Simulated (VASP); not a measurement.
Consider the following.

```xyz
12
Lattice="5.9368 0.0000 0.0000 0.0000 4.1979 0.0000 0.0000 0.0000 27.8947" Properties=species:S:1:pos:R:3 pbc="T T T"
Cd     0.0000     0.0000    19.1948
Cd     2.9684     2.0990    17.0958
Cd     0.0000     0.0000    14.9969
Cd     2.9684     2.0990    12.8979
Cd     0.0000     0.0000    10.7989
Cd     2.9684     2.0990     8.7000
S      1.4842     0.0000    17.0958
S      4.4526     2.0990    19.1948
S      1.4842     0.0000    12.8979
S      4.4526     2.0990    14.9969
S      1.4842     0.0000     8.7000
S      4.4526     2.0990    10.7989
```

Level of theory: PBE GGA, VASP's PBE PAW potentials (set 64) (plane waves; VASP). Settings: PREC = Normal, EDIFF = 1E-5, 400 eV cut-off, 4×5×1 Γ-centred mesh, Gaussian smearing of 0.050 eV, potentials Cd S.

### Question
The ions are relaxed. Predict the relaxed structure.

### Answer

```xyz
12
Lattice="5.9368 0.0000 0.0000 0.0000 4.1979 0.0000 0.0000 0.0000 27.8947" Properties=species:S:1:pos:R:3 pbc="T T T"
Cd     5.6249     0.0000    18.7367
Cd     3.0505     2.0990    17.2362
Cd     0.0848     0.0000    14.9205
Cd     3.0532     2.0990    12.9742
Cd     0.0821     0.0000    10.6585
Cd     2.6565     2.0990     9.1580
S      1.5673     0.0000    17.0578
S      4.4448     2.0990    19.3627
S      1.5538     0.0000    12.8326
S      4.5221     2.0990    15.0622
S      1.4764     0.0000     8.5321
S      4.5357     2.0990    10.8370
```

### Question
How much energy does the relaxation gain?

### Answer
The energy (σ→0) changes by -64.0 meV/atom, in 14 ionic steps.

The cell is a thin slab with vacuum, built from CdS (zinc blende, a metastable form; wurtzite is the usual one): (110) face.
